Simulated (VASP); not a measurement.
These are PBEsol GGA, VASP's PBE PAW potentials (set 64) (plane waves; VASP) values and carry that method's errors.

VASP input:

**POSCAR**
```
ZnO
3.237350
  1.0000000000   0.0000000000   0.0000000000
 -0.5000000000   0.8660252985   0.0000000000
  0.0000000000   0.0000000000   1.6130662425
Zn O
2 2
Direct
  0.6666670000   0.3333330000   0.4824595000
  0.3333330000   0.6666670000  -0.0175405000
  0.6666670000   0.3333330000   0.8978505000
  0.3333330000   0.6666670000   0.3978505000
```

### INCAR
```
ALGO = Normal   # blocked Davidson
SIGMA = 0.01   # width (eV)
ISMEAR = 0
SYSTEM = ZnO
LMAXMIX = 4   # l cut-off of mixed one-centre charges
GGA = PS
LCALCPOL = .TRUE.
EDIFF = 1E-7   # SCF stop (eV)
ENCUT = 520   # plane-wave cut-off (eV)
ISIF = 2   # forces and stress, cell fixed
LREAL = .FALSE.
NELM = 100   # most electronic steps
LASPH = .TRUE.
PREC = Accurate
LCHARG = .FALSE.
DIPOL = 0.123 0.137 0.151
LWAVE = .FALSE.
```

File KPOINTS:
```
Automatic mesh
0
Gamma
9 9 5
0 0 0
```

POTCAR, in this order: Zn O (PBE.64 set). Program: vasp_std.

What VASP printed:

File OUTCAR:
```
 ion  position               nearest neighbor table
   1  0.667  0.333  0.482-   4 1.92   4 1.92   4 1.92   3 2.17
   2  0.333  0.667  0.982-   3 1.92   3 1.92   3 1.92   4 2.17
   3  0.667  0.333  0.898-   2 1.92   2 1.92   2 1.92   1 2.17
   4  0.333  0.667  0.398-   1 1.92   1 1.92   1 1.92   2 2.17
  LATTYP: Found a hexagonal cell.
 ALAT       =     3.2373500000
 C/A-ratio  =     1.6130662425
 Subroutine PRICEL returns:
 Original cell was already a primitive cell.
 Subroutine GETGRP returns: Found 12 space group operations
The static configuration has the point symmetry C_3v.
 The point group associated with its full space group is C_6v.
The dynamic configuration has the point symmetry C_3v.
 Subroutine INISYM returns: Found 12 space group operations
 Subroutine IBZKPT returns following result:
 Found     36 irreducible k-points:

 Following reciprocal coordinates:
            Coordinates               Weight
  0.000000  0.000000  0.000000      1.000000
  0.111111 -0.000000  0.000000      6.000000
  0.222222 -0.000000  0.000000      6.000000
  0.333333  0.000000  0.000000      6.000000
  0.444444 -0.000000  0.000000      6.000000
  0.111111  0.111111  0.000000      6.000000
  0.222222  0.111111  0.000000     12.000000
  0.333333  0.111111  0.000000     12.000000
  0.444444  0.111111  0.000000      6.000000
  0.222222  0.222222  0.000000      6.000000
  0.333333  0.222222  0.000000     12.000000
  0.333333  0.333333  0.000000      2.000000
  0.000000  0.000000  0.200000      2.000000
  0.111111 -0.000000  0.200000     12.000000
  0.222222 -0.000000  0.200000     12.000000
  0.333333  0.000000  0.200000     12.000000
  0.444444 -0.000000  0.200000     12.000000
  0.111111  0.111111  0.200000     12.000000
  0.222222  0.111111  0.200000     24.000000
  0.333333  0.111111  0.200000     24.000000
  0.444444  0.111111  0.200000     12.000000
  0.222222  0.222222  0.200000     12.000000
  0.333333  0.222222  0.200000     24.000000
  0.333333  0.333333  0.200000      4.000000
  0.000000  0.000000  0.400000      2.000000
  0.111111 -0.000000  0.400000     12.000000
  0.222222 -0.000000  0.400000     12.000000
  0.333333  0.000000  0.400000     12.000000
  0.444444 -0.000000  0.400000     12.000000
  0.111111  0.111111  0.400000     12.000000
  0.222222  0.111111  0.400000     24.000000
  0.333333  0.111111  0.400000     24.000000
  0.444444  0.111111  0.400000     12.000000
  0.222222  0.222222  0.400000     12.000000
  0.333333  0.222222  0.400000     24.000000
  0.333333  0.333333  0.400000      4.000000
 Subroutine IBZKPT_HF returns following result:
   k-points           NKPTS =     36   k-points in BZ     NKDIM =     36   number of bands    NBANDS=     22
   number of dos      NEDOS =    301   number of ions     NIONS =      4
   total plane-waves  NPLWV =  23040
   dimension x,y,z NGX =    24 NGY =   24 NGZ =   40
   dimension x,y,z NGXF=    48 NGYF=   48 NGZF=   80
   ions per type =               2   2
   PREC   = accura    normal or accurate (medium, high low for compatibility)
   ISTART =      0    job   : 0-new  1-cont  2-samecut
   ICHARG =      2    charge: 1-file 2-atom 10-const
   ISPIN  =      1    spin polarized calculation?
   LNONCOLLINEAR =      F non collinear calculations
   LSORBIT =      F    spin-orbit coupling
   INIWAV =      1    electr: 0-lowe 1-rand  2-diag
   ENCUT  =  520.0 eV  38.22 Ry    6.18 a.u.   6.02  6.02  9.71*2*pi/ulx,y,z
   NELM   =    100;   NELMIN=  2; NELMDL= -5     # of ELM steps
   EDIFF  = 0.1E-06   stopping-criterion for ELM
   LREAL  =      F    real-space projection
   NLSPLINE    = F    spline interpolate recip. space projectors
...
```

OSZICAR:
```
       N       E                     dE             d eps       ncg     rms          rms(c)
DAV:   1     0.283976143031E+03    0.28398E+03   -0.18899E+04  1592   0.238E+03
DAV:   2     0.837366375930E+01   -0.27560E+03   -0.26553E+03  1686   0.443E+02
DAV:   3    -0.214953285335E+02   -0.29869E+02   -0.29240E+02  1884   0.153E+02
DAV:   4    -0.221157544406E+02   -0.62043E+00   -0.61964E+00  1722   0.233E+01
DAV:   5    -0.221202939215E+02   -0.45395E-02   -0.45392E-02  1878   0.198E+00    0.151E+01
DAV:   6    -0.191607134039E+02    0.29596E+01   -0.10439E+01  2908   0.728E+01    0.973E+00
DAV:   7    -0.193022773175E+02   -0.14156E+00   -0.24138E+00  1610   0.185E+01    0.570E+00
DAV:   8    -0.193137378887E+02   -0.11461E-01   -0.77318E-01  2368   0.849E+00    0.179E+00
DAV:   9    -0.192554754512E+02    0.58262E-01   -0.15917E-01  2482   0.717E+00    0.390E-01
DAV:  10    -0.192578686678E+02   -0.23932E-02   -0.53622E-02  1622   0.177E+00    0.140E-01
DAV:  11    -0.192578021986E+02    0.66469E-04   -0.20058E-03  2164   0.727E-01    0.400E-02
DAV:  12    -0.192578272016E+02   -0.25003E-04   -0.20226E-04  2342   0.337E-01    0.175E-02
DAV:  13    -0.192578294870E+02   -0.22854E-05   -0.22242E-05  1900   0.913E-02    0.908E-03
DAV:  14    -0.192578303832E+02   -0.89621E-06   -0.44665E-06  1800   0.309E-02    0.629E-03
DAV:  15    -0.192578296976E+02    0.68555E-06   -0.14123E-06  1856   0.115E-02    0.157E-03
DAV:  16    -0.192578296126E+02    0.84985E-07   -0.14922E-07  1062   0.447E-03
   1 F= -.19257830E+02 E0= -.19257830E+02  d E =-.296348E-49
```

**OUTCAR**
```
------------------------ aborting loop because EDIFF is reached ----------------------------------------
  FORCE on cell =-STRESS in cart. coord.  units (eV):
  Direction    XX          YY          ZZ          XY          YZ          ZX
  --------------------------------------------------------------------------------------
  Total        1.7356776      1.7356772     -1.6024176      0.0000000      0.0000000      0.0000000
  in kB       58.6715962     58.6715819    -54.1669706      0.0000000      0.0000000      0.0000000
  external PRESSURE =      21.0587359 kB  Pullay stress =       0.0000000 kB
  volume of cell :       47.40
      direct lattice vectors                 reciprocal lattice vectors
     3.237350000  0.000000000  0.000000000     0.308894621  0.178340414  0.000000000
    -1.618675000  2.803627000  0.000000000     0.000000000  0.356680828  0.000000000
     0.000000000  0.000000000  5.222060000     0.000000000  0.000000000  0.191495310
 POSITION                                       TOTAL-FORCE (eV/Angst)
 -----------------------------------------------------------------------------------
      1.61868      0.93454      2.51943        -0.000000      0.000000      0.637220
     -0.00000      1.86909      5.13046         0.000000     -0.000000      0.637220
      1.61868      0.93454      4.68863         0.000000      0.000000     -0.637220
     -0.00000      1.86909      2.07760        -0.000000     -0.000000     -0.637220
 -----------------------------------------------------------------------------------
    total drift:                               -0.001432      0.000825     -0.002515
  FREE ENERGIE OF THE ION-ELECTRON SYSTEM (eV)
  ---------------------------------------------------
  free  energy   TOTEN  =       -19.2578296126 eV

  energy  without entropy=      -19.2578296126  energy(sigma->0) =      -19.25782961

            Ionic dipole moment: p[ion]=(    -6.35168   -13.82749    10.01191 ) |e| Angst

 Total electronic dipole moment: p[elc]=(    -0.00001    -0.00000     5.08792 ) |e| Angst
```
(Selected blocks of OUTCAR.)

The structure comes from a computed database's ZnO entry (P6_3mc); how it stands against other phases isn't given here. It was relaxed first.
